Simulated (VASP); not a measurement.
# NiS2: single point with PBE+D3(BJ)

Slab: NiS2, a slab with vacuum.

```
CELL_PARAMETERS angstrom
3.48668 0.00000 0.00000
-1.74334 3.01955 0.00000
0.00000 0.00000 32.00000
ATOMIC_POSITIONS crystal
Ni 0.00000 0.00000 0.50000
S 0.33333 0.66667 0.53354
S 0.33333 0.66667 0.46646
```

The cell was built by a generator and needn't be a form met in nature.

```json
{
 "Program": "VASP 6.6.1",
 "Task": "single point",
 "Functional": "PBE",
 "Dispersion": "D3(BJ)",
 "Potentials or basis": "VASP PAW PBE potentials, release 64 (Ni, S)",
 "Cutoff": "520 eV",
 "k mesh": "15 × 15 × 1",
 "Occupations": "gaussian, width 0.1 eV",
 "Spin": "no spin polarisation",
 "Dipole correction": "yes",
 "Further INCAR settings": "ALGO = Fast; EDIFF = 1e-06; NBANDS = 18"
}
```

```yaml
Largest_force: 0.138 eV/Å
Band_gap_on_the_k_mesh: none (metal or under the smearing width)
Dispersion_energy_per_atom: -0.221 eV
```

Forces on the atoms (eV/Å):
```
Ni   0.000  0.000  0.000
S    0.000  0.000 -0.138
S    0.000  0.000  0.138
```

Levels at points of the mesh, in eV from the Fermi level:
```
           k point  band 7  band 8  band 9  band 10  band 11  band 12  band 13  band 14  band 15  band 16
(0.00, 0.00, 0.00)   -3.48   -1.84    0.05     0.05     0.06     0.19     0.19     2.40     3.39     3.68
```

It took 8.3 min on 1 thread of Intel(R) Xeon(R) Platinum 8488C (Sapphire Rapids), with other jobs on the host, peak memory 0.54 GiB.

Caveat: the run has no spin polarisation. With open d or f shells a metallic result of PBE can be an artefact of self-interaction; +U or a hybrid may open a gap.
